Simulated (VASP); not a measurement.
**AgI (relaxed from the zinc blende structure, space group F-43m): computed properties**

Computed with r2SCAN meta-GGA, VASP's PBE PAW potentials (set 64) (plane waves; VASP).

space group: F-43m (216)
cell: a = b = c = 6.564 Å, α = β = γ = 90.00°
volume per atom: 35.35 Å³/atom
band gap (over mesh and band path): 1.79 eV
smallest direct gap (over mesh and band path): 1.79 eV
band-edge character: direct, Γ to Γ
density: 5.51 g/cm³

AgI is modelled in the cubic space group F-43m (No. 216), the zinc blende structure, Pearson symbol cF8. Lattice parameters: a = b = c = 6.5636 Å, α = β = γ = 90.00°. Ag on 4a is coordinated by 4 I at 2.842 Å (tetrahedral). I on 4d is surrounded by 4 Ag at 2.842 Å (tetrahedral). (Neighbours: up to the widest gap in distance over summed covalent radii, below 1.35, at either atom; cation-cation and far metal-metal contacts left out.)
(The calculation used a cell of 2 atoms; values per cell refer to that cell.)

Unless said otherwise, spin-orbit coupling is left out, though it shifts the bands of the heavy elements here.

The structure was generated: AgI was put into the zinc blende type (F-43m), which need not be its known phase. It was relaxed first. Symmetry was kept, so distortions that lower it aren't found.
